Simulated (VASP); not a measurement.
# ZrC(111), strained in VASP

Wanted: how ZrC(111), strained relaxes, and what it costs to take an electron out.

Calculated with VASP 6.6.1; PBEsol; plane waves and PAW (Zr_sv, C).

## (1) Starting point

The cell holds 7 atoms: 4 Zr and 3 C. Cell: a = 3.267 Å, b = 3.267 Å, c = 26.253 Å, α = 90.0°, β = 90.0°, γ = 120.0°. Vacuum lies along c.

## (2) Surface relaxation

All atoms relax at the fixed cell.

Contents of INCAR:

```
SYSTEM = Zr4C3
PREC = Normal
ENCUT = 400
EDIFF = 1E-05
NELM = 120
ISMEAR = -1
SIGMA = 0.1
LREAL = .FALSE.
ALGO = Fast
GGA = PS
NBANDS = 37
LASPH = .TRUE.
LORBIT = 11
LWAVE = .FALSE.
LCHARG = .FALSE.
KPAR = 2
IBRION = 2
NSW = 40
ISIF = 2
EDIFFG = -0.03
POTIM = 0.4
MAXMIX = 40
IDIPOL = 3
LDIPOL = .TRUE.
DIPOL = 0.5 0.5 0.5
```

Contents of POSCAR:

```
Zr4C3
1.0
    3.2668333300      0.0000000000      0.0000000000
   -1.6334166600      2.8291606500      0.0000000000
    0.0000000000      0.0000000000     26.2532156102
Zr C
4 3
Direct
    0.6666666700      0.3333333300      0.3428151482
    0.3333333300      0.6666666700      0.4476050494
    0.0000000000      0.0000000000      0.5523949506
    0.6666666700      0.3333333300      0.6571848518
    0.0000000000      0.0000000000      0.3952100988
    0.6666666700      0.3333333300      0.5000000000
    0.3333333300      0.6666666700      0.6047899012
```

Contents of KPOINTS:

```
Automatic mesh
0
Gamma
12 12 1
0 0 0
```

Potentials, in the order of the species: Zr_sv and C (PBE family, release 64).

The run is started by

```console
$ mpirun -np 2 vasp_std
```

Log:

```text
[banner, memory and clock lines left out]
running    2 mpi-ranks, on    1 nodes
 distrk:  each k-point on    1 cores,    2 groups
 distr:  one band on    1 cores,    1 groups

 POSCAR found type information on POSCAR ZrC
 POSCAR found :  2 types and       7 ions
|                                                                             |
|               ----> ADVICE to this user running VASP <----                  |
|                                                                             |
|     You enforced a specific xc type in the INCAR file but a different       |
|     [... a line on the potential file left out ...]
|     I HOPE YOU KNOW WHAT YOU ARE DOING!                                     |
|                                                                             |

 LDA part: xc-table for (Slater+PW92), standard interpolation
 POSCAR, INCAR and KPOINTS ok, starting setup
 FFT: planning ... GRIDC
 FFT: planning ... GRID_SOFT
 FFT: planning ... GRID
 WAVECAR not read
 entering main loop
       N       E                     dE             d eps       ncg     rms          rms(c)
DAV:   1     0.503804777901E+03    0.50380E+03   -0.28463E+04  1710   0.121E+03
DAV:   2    -0.263462938998E+02   -0.53015E+03   -0.51765E+03  1666   0.384E+02
DAV:   3    -0.795155254079E+02   -0.53169E+02   -0.52600E+02  2178   0.921E+01
DAV:   4    -0.844984446908E+02   -0.49829E+01   -0.49546E+01  2428   0.270E+01
DAV:   5    -0.848174558808E+02   -0.31901E+00   -0.31861E+00  2079   0.568E+00    0.401E+01
RMM:   6    -0.777030708316E+02    0.71144E+01   -0.10375E+02  1798   0.280E+01    0.170E+01
RMM:   7    -0.784397827610E+02   -0.73671E+00   -0.38423E+01  1702   0.187E+01    0.134E+01
RMM:   8    -0.688177936418E+02    0.96220E+01   -0.63143E+00  1682   0.966E+00    0.599E+00
RMM:   9    -0.686046866607E+02    0.21311E+00   -0.50665E+00  2042   0.644E+00    0.182E+00
RMM:  10    -0.686255261201E+02   -0.20839E-01   -0.72706E-01  2150   0.284E+00    0.117E+00
RMM:  11    -0.686398559620E+02   -0.14330E-01   -0.24150E-01  2062   0.190E+00    0.411E-01
RMM:  12    -0.686468846661E+02   -0.70287E-02   -0.10269E-01  2326   0.101E+00    0.301E-01
RMM:  13    -0.686512212294E+02   -0.43366E-02   -0.46954E-02  2285   0.716E-01    0.141E-01
RMM:  14    -0.686528754443E+02   -0.16542E-02   -0.21829E-02  2287   0.481E-01    0.740E-02
RMM:  15    -0.686540098947E+02   -0.11345E-02   -0.11745E-02  2367   0.325E-01    0.770E-02
RMM:  16    -0.686545326919E+02   -0.52280E-03   -0.51461E-03  2272   0.215E-01    0.761E-02
RMM:  17    -0.686547903110E+02   -0.25762E-03   -0.24836E-03  2132   0.149E-01    0.825E-02
RMM:  18    -0.686548920710E+02   -0.10176E-03   -0.15502E-03  2166   0.119E-01    0.964E-02
RMM:  19    -0.686549659955E+02   -0.73924E-04   -0.78153E-04  2099   0.103E-01    0.150E-01
RMM:  20    -0.686550223388E+02   -0.56343E-04   -0.43880E-04  2020   0.879E-02    0.947E-02
RMM:  21    -0.686550750214E+02   -0.52683E-04   -0.37906E-04  2183   0.990E-02    0.123E-02
RMM:  22    -0.686551185666E+02   -0.43545E-04   -0.22962E-04  2099   0.712E-02    0.536E-02
RMM:  23    -0.686551434541E+02   -0.24887E-04   -0.11624E-04  1489   0.395E-02    0.414E-02
RMM:  24    -0.686551645663E+02   -0.21112E-04   -0.97292E-05  1418   0.376E-02    0.159E-02
RMM:  25    -0.686551688635E+02   -0.42972E-05   -0.41061E-05  1090   0.241E-02
   1 F= -.68655169E+02 E0= -.68557769E+02  d E =-.686552E+02
 curvature:   0.00 expect dE= 0.000E+00 dE for cont linesearch  0.000E+00
 trial: gam= 0.00000 g(F)=  0.546E+00 g(S)=  0.000E+00 ort = 0.000E+00 (trialstep = 0.100E+01)
 search vector abs. value=  0.546E+00
 bond charge predicted
       N       E                     dE             d eps       ncg     rms          rms(c)
DAV:   1    -0.688698571888E+02   -0.21469E+00   -0.79760E+01  1506   0.557E+01    0.323E+00
RMM:   2    -0.704760968967E+02   -0.16062E+01   -0.11105E+01  1457   0.226E+01    0.338E+01
RMM:   3    -0.709098187841E+02   -0.43372E+00   -0.23623E+00  1973   0.798E+00    0.296E+01
RMM:   4    -0.692946237402E+02    0.16152E+01   -0.50231E+00  1720   0.138E+01    0.818E+00
RMM:   5    -0.692709313622E+02    0.23692E-01   -0.50988E-01  1843   0.484E+00    0.699E+00
RMM:   6    -0.692362709051E+02    0.34660E-01   -0.94169E-02  1911   0.217E+00    0.594E+00
RMM:   7    -0.690865640158E+02    0.14971E+00   -0.33981E-01  1937   0.409E+00    0.189E+00
RMM:   8    -0.690740994983E+02    0.12465E-01   -0.10412E-01  1980   0.139E+00    0.152E+00
RMM:   9    -0.690673465137E+02    0.67530E-02   -0.40336E-02  2051   0.964E-01    0.963E-01
RMM:  10    -0.690688158389E+02   -0.14693E-02   -0.72593E-03  1955   0.413E-01    0.982E-01
RMM:  11    -0.690651783546E+02    0.36375E-02   -0.84052E-03  1877   0.480E-01    0.542E-01
RMM:  12    -0.690648993698E+02    0.27898E-03   -0.36260E-03  2048   0.253E-01    0.489E-01
RMM:  13    -0.690644771559E+02    0.42221E-03   -0.14569E-03  2159   0.150E-01    0.409E-01
RMM:  14    -0.690636803154E+02    0.79684E-03   -0.22981E-03  2123   0.246E-01    0.142E-01
RMM:  15    -0.690635712273E+02    0.10909E-03   -0.13836E-03  2135   0.171E-01    0.644E-02
RMM:  16    -0.690636411549E+02   -0.69928E-04   -0.71611E-04  2181   0.975E-02    0.111E-01
RMM:  17    -0.690636766517E+02   -0.35497E-04   -0.18309E-04  1969   0.713E-02    0.531E-02
RMM:  18    -0.690636937123E+02   -0.17061E-04   -0.97699E-05  1745   0.470E-02    0.325E-02
RMM:  19    -0.690636954002E+02   -0.16880E-05   -0.67173E-05  1504   0.310E-02
   2 F= -.69063695E+02 E0= -.68977108E+02  d E =-.408527E+00
[...]
WARNING in EDDRMM: call to ZHEGV failed, returncode =   6  3     24
[...]
WARNING in EDDRMM: call to ZHEGV failed, returncode =   8  4     21
[... from here on, the cycles between the ionic steps are left out ...]
   3 F= -.69165284E+02 E0= -.69083972E+02  d E =-.510116E+00
   4 F= -.69165695E+02 E0= -.69084136E+02  d E =-.510526E+00
[...]
WARNING in EDDRMM: call to ZHEGV failed, returncode =   6  3     27
   5 F= -.69180533E+02 E0= -.69099404E+02  d E =-.148378E-01
   6 F= -.69184247E+02 E0= -.69103440E+02  d E =-.185514E-01
   7 F= -.69194928E+02 E0= -.69114222E+02  d E =-.106809E-01
   8 F= -.69209470E+02 E0= -.69129007E+02  d E =-.252233E-01
   9 F= -.69209496E+02 E0= -.69129040E+02  d E =-.252494E-01
 curvature:  -3.08 expect dE=-0.133E-02 dE for cont linesearch -0.368E-05
 ZBRENT: bracketing found
 ZBRENT: accuracy reached
 trial: gam=-0.04330 g(F)=  0.431E-03 g(S)=  0.000E+00 ort =-0.199E-03 (trialstep = 0.120E+01)
 search vector abs. value=  0.510E-03
 bond charge predicted
       N       E                     dE             d eps       ncg     rms          rms(c)
DAV:   1    -0.692095199814E+02   -0.25739E-04   -0.13094E-01  1546   0.250E+00    0.855E-02
RMM:   2    -0.692097869348E+02   -0.26695E-03   -0.25482E-03  1535   0.365E-01    0.438E-02
RMM:   3    -0.692097869855E+02   -0.50676E-07   -0.47804E-04  1883   0.102E-01    0.342E-02
RMM:   4    -0.692097595301E+02    0.27455E-04   -0.15989E-04  1625   0.479E-02    0.222E-02
RMM:   5    -0.692097747246E+02   -0.15195E-04   -0.39899E-05  1196   0.236E-02    0.140E-02
RMM:   6    -0.692097799552E+02   -0.52306E-05   -0.16364E-05  1011   0.169E-02
  10 F= -.69209780E+02 E0= -.69129173E+02  d E =-.283973E-03
 trial-energy change:   -0.000284  1 .order   -0.000290   -0.000529   -0.000052
 step:   1.3336(harm=  1.3336)  dis= 0.00290  next Energy=   -69.209789 (dE=-0.293E-03)
 reached required accuracy - stopping structural energy minimisation
```

Elapsed: 3.2 min, on 2 MPI ranks of Intel Xeon Platinum 8488C (Sapphire Rapids), shared host; peak memory 0.47 GiB; 6.2 min of CPU time.

The logs omit lines about the potential files and the build; timing stands in the text.

From OUTCAR (step 2):

```text
ion  position               nearest neighbor table
   1  0.667  0.333  0.343-   5 2.33   5 2.33   5 2.33   2 3.34   2 3.34   2 3.34
   2  0.333  0.667  0.448-   6 2.33   5 2.33   6 2.33   5 2.33   5 2.33   6 2.33   1 3.34   3 3.34
                             1 3.34   3 3.34   3 3.34   1 3.34
   3  0.000  0.000  0.552-   6 2.33   7 2.33   6 2.33   7 2.33   6 2.33   7 2.33   2 3.34   4 3.34
                             2 3.34   4 3.34   2 3.34   4 3.34
   4  0.667  0.333  0.657-   7 2.33   7 2.33   7 2.33   3 3.34   3 3.34   3 3.34
   5  0.000  0.000  0.395-   1 2.33   2 2.33   1 2.33   2 2.33   1 2.33   2 2.33
   6  0.667  0.333  0.500-   2 2.33   3 2.33   2 2.33   3 2.33   3 2.33   2 2.33
   7  0.333  0.667  0.605-   4 2.33   3 2.33   4 2.33   3 2.33   3 2.33   4 2.33

  LATTYP: Found a hexagonal cell.
 ALAT       =     3.2668333300
 C/A-ratio  =     8.0362886497

 Subroutine GETGRP returns: Found 12 space group operations
 (whereof  6 operations were pure point group operations)

The static configuration has the point symmetry C_3v.
 The point group associated with its full space group is D_3d.

 Found     19 irreducible k-points:

   k-points           NKPTS =     19   k-points in BZ     NKDIM =     19   number of bands    NBANDS=     37

   dimension x,y,z NGX =    16 NGY =   16 NGZ =  128
   dimension x,y,z NGXF=    32 NGYF=   32 NGZF=  256

   ENCUT  =  400.0 eV  29.40 Ry    5.42 a.u.   5.33  5.33 42.81*2*pi/ulx,y,z

   NELECT =      60.0000    total number of electrons

 k-points in reciprocal lattice and weights: Automatic mesh
   0.00000000  0.00000000  0.00000000       0.007
   0.08333333 -0.00000000  0.00000000       0.042
   0.16666667 -0.00000000  0.00000000       0.042
   0.25000000  0.00000000  0.00000000       0.042
   0.33333333 -0.00000000  0.00000000       0.042
   0.41666667 -0.00000000  0.00000000       0.042
   0.50000000  0.00000000  0.00000000       0.021
   0.08333333  0.08333333  0.00000000       0.042
   0.16666667  0.08333333  0.00000000       0.083
[...]
0.33333333  0.25000000  0.00000000       0.083
   0.33333333  0.33333333  0.00000000       0.014

 dipolmoment           0.000000      0.000000      0.000002 electrons x Angstroem

 average (electrostatic) potential at core
       1 -81.6793       2 -81.0569       3 -81.0569       4 -81.6793       5 -52.7256
       6 -52.3710       7 -52.7257

 E-fermi :   1.5224

 k-point     1 :       0.0000    0.0000    0.0000
  band No.  band energies     occupation
    ...
     26      -0.8473      2.00000
     27       0.0814      2.00000
     28       0.0816      2.00000
     29       0.9133      1.99548
     30       1.0189      1.98706
     31       2.1396      0.00417
     32       2.3462      0.00053
     33       2.3462      0.00053
     34       3.2686      0.00000
     35       3.2687      0.00000
    ...

 k-point     2 :       0.0833   -0.0000    0.0000
  band No.  band energies     occupation
    ...
     26      -0.6978      2.00000
     27      -0.2936      2.00000
     28       0.0498      2.00000
     29       0.9799      1.99122
     30       1.0857      1.97494
     31       2.0070      0.01559
     32       2.2557      0.00131
     33       2.4788      0.00014
     34       2.9766      0.00000
     35       3.1876      0.00000
    ...

 k-point     3 :       0.1667   -0.0000    0.0000
  band No.  band energies     occupation
    ...
     27      -0.6964      2.00000
     28      -0.0318      2.00000
     29       0.9607      1.99275
     30       1.1526      1.95163
     31       1.3702      1.64160
     32       2.4637      0.00016
     33       2.5701      0.00006
     34       2.8719      0.00000
     35       3.2062      0.00000
     36       3.3175      0.00000
    ...

  Total        3.0860986      3.0860985     -0.5371903      0.0000000      0.0000000     -0.0000000
  in kB       20.3776116     20.3776116     -3.5470854      0.0000000      0.0000000     -0.0000000
  external PRESSURE =      12.4027126 kB  Pullay stress =       0.0000000 kB

  energy-cutoff  :      400.00
  volume of cell :      242.64
      direct lattice vectors                 reciprocal lattice vectors
     3.266833330  0.000000000  0.000000000     0.306106832  0.176730861  0.000000000
    -1.633416660  2.829160650  0.000000000     0.000000000  0.353461724  0.000000000
     0.000000000  0.000000000 26.253215610     0.000000000  0.000000000  0.038090572

 POSITION                                       TOTAL-FORCE (eV/Angst)
 -----------------------------------------------------------------------------------
      1.63342      0.94305      9.20542         0.000000     -0.000000     -0.008382
     -0.00000      1.88611     11.82115        -0.000000      0.000000      0.001442
     -1.63342      2.82916     14.43206         0.000000     -0.000000     -0.001442
      1.63342      0.94305     17.04780        -0.000000      0.000000      0.008382
      3.26683      0.00000     10.33422         0.000000      0.000000      0.007775
      1.63342      0.94305     13.12661         0.000000      0.000000     -0.000000
     -0.00000      1.88611     15.91900        -0.000000      0.000000     -0.007775
 -----------------------------------------------------------------------------------
    total drift:                               -0.000029      0.000017      0.000175

  FREE ENERGIE OF THE ION-ELECTRON SYSTEM (eV)
  ---------------------------------------------------
  free  energy   TOTEN  =       -69.2097799552 eV

  energy  without entropy=      -69.0485662078  energy(sigma->0) =      -69.12917308

 reached required accuracy - stopping structural energy minimisation

 vacuum level on the upper side and lower side of the slab         5.766         5.766

 total charge
# of ion       s       p       d       tot
------------------------------------------
    1        2.212   5.991   1.759   9.962
    2        2.181   6.045   1.703   9.929
    3        2.181   6.045   1.703   9.929
    4        2.212   5.991   1.759   9.962
    5        0.889   1.505   0.000   2.394
    6        0.887   1.507   0.000   2.394
    7        0.889   1.505   0.000   2.394
--------------------------------------------------
tot         11.450  28.589   6.925  46.965

[... 3 further parts left out ...]
```

The PAW data sets were made with PBE, which is usual practice but a small mismatch for other functionals. The run keeps the 12 symmetry operations of its start, so it cannot find a distortion of lower symmetry.

The steps of the relaxation:

```csv
step,energy less that of the first step (eV),largest force (eV/Å)
1,0.0000,2.0100
2,-0.4085,1.0648
3,-0.5101,0.3607
4,-0.5105,0.3677
5,-0.5254,0.2528
6,-0.5291,0.2944
7,-0.5398,0.2429
8,-0.5543,0.0581
9,-0.5543,0.0515
10,-0.5546,0.0084
```

The atoms that moved most (Å):

```csv
atom,dx,dy,dz,length
Zr1,0.000,0.000,0.205,0.205
Zr4,0.000,0.000,-0.205,0.205
Zr3,0.000,0.000,-0.070,0.070
Zr2,0.000,0.000,0.070,0.070
C7,0.000,0.000,0.041,0.041
C5,0.000,0.000,-0.041,0.041
```

The relaxed structure:

```
Zr C
1.0
     3.26683    0.00000    0.00000
    -1.63342    2.82916    0.00000
     0.00000    0.00000   26.25322
Zr C
4 3
Direct
  0.66667 0.33333 0.35064
  0.33333 0.66667 0.45027
  0.00000 0.00000 0.54973
  0.66667 0.33333 0.64936
  0.00000 0.00000 0.39364
  0.66667 0.33333 0.50000
  0.33333 0.66667 0.60636
```

This step gave:

```
electronic cycles                               : 110
electrons                                       : 60
free energy (TOTEN)                             : -69.2098 eV
energy at zero smearing                         : -69.1292 eV
Fermi energy                                    : 1.522 eV
labelled metallic, from the levels on this mesh : yes
dipole moment                                   : 0, 0, 2.00e-6 e·Å
```

The run ended after 10 ionic steps, 0.555 eV below its first step, once the forces on the free atoms met EDIFFG = -0.03.

Only the dipole across the slab is computed (IDIPOL = 3); zeros along the plane are no results.

[end of part 1 of 3]

[Lines on the potential files, build, host, timing and source positions are cut from VASP's logs without a mark.]

[Logs are printed without paths, hosts, clocks, repeated set-up lines and the standing remarks that a program may print on its own settings, such as how far it seeks lower states.]

[Hosts, paths, dates, database ids (printed as entryN), source tags and the programs' standing remarks are cut or masked in the printed files.]

[In band tables of VASP the shares of atoms and orbitals are scaled to a sum of 1 inside the atoms' spheres.]

[Runs that stopped without an error message from VASP are left out.]
